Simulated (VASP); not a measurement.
These are LDA (Ceperley-Alder, Perdew-Zunger), VASP's LDA PAW potentials (set 64) (plane waves; VASP) values and carry that method's errors.

VASP ran on this input.

**KPOINTS**
```
kpoints
0
G
9 9 7
0 0 0
```

**INCAR**
```
ALGO  =  Normal
EDIFF  =  1E-6
EDIFFG  =  -0.02
ENCUT  =  500
IBRION  =  2
ISIF  =  3
ISMEAR  =  1
ISPIN  =  2
LASPH  =  T
LCHARG  =  F
LMAXMIX  =  4
LORBIT  =  10
LREAL  =  F
LWAVE  =  F
MAGMOM  =  2*2.1 2*-0.1
NELM  =  100
NSW  =  40
PREC  =  Accurate
PSTRESS  =  200
SIGMA  =  0.1
SYSTEM  =  MnSb
```

**POSCAR**
```
MnSb
1
    1.9406769150    -3.3613511909    -0.0000000000
    1.9406769150     3.3613511909    -0.0000000000
   -0.0000000000    -0.0000000000     4.6016737044
Mn Sb
2 2
Direct
  0.0000000000   0.0000000000   0.5000000000
  0.0000000000   0.0000000000   0.0000000000
  0.3333330000   0.6666670000   0.2500000000
  0.6666670000   0.3333330000   0.7500000000
```

POTCAR, in this order: Mn_pv Sb (LDA.64 set). Program: vasp_std.

Unless said otherwise, spin-orbit coupling is left out, though it shifts the bands of the heavy elements here.

Problem. Predict the energy per atom (σ→0), cell moment, band gap (on the k-mesh). The energy leaves out the PV term.

Solution. 
```
Quantity                                                     Value
------------------------  ----------------------------------------
energy per atom (σ→0)                               -7288 meV/atom
cell moment                                                0.00 μB
band gap (on the k-mesh)  none (metal, semimetal or under 0.01 eV)
```

**OSZICAR**
```
...
DAV:  10    -0.291526690794E+02   -0.87056E-04   -0.27164E-03  5296   0.427E-01    0.461E-01
DAV:  11    -0.291527360365E+02   -0.66957E-04   -0.17679E-03  5288   0.345E-01    0.163E-01
DAV:  12    -0.291528931193E+02   -0.15708E-03   -0.34446E-04  5176   0.178E-01    0.728E-02
DAV:  13    -0.291529227014E+02   -0.29582E-04   -0.36192E-05  5344   0.446E-02    0.352E-02
DAV:  14    -0.291529341400E+02   -0.11439E-04   -0.10471E-05  5240   0.271E-02    0.202E-02
DAV:  15    -0.291529400898E+02   -0.59498E-05   -0.16326E-05  5016   0.375E-02    0.577E-03
DAV:  16    -0.291529402120E+02   -0.12221E-06   -0.98704E-07  2568   0.795E-03
   1 F= -.21658618E+02 E0= -.21658763E+02  d E =-.216586E+02  mag=     0.0009
```

The compound is MnSb in the NiAs type structure. It was relaxed first under an external pressure of 20 GPa. The run started ferromagnetic and lost its moments in this compressed cell; antiferromagnetic order was not tried in it. F and E0 in the last line of OSZICAR include the PV term, so they are enthalpies.
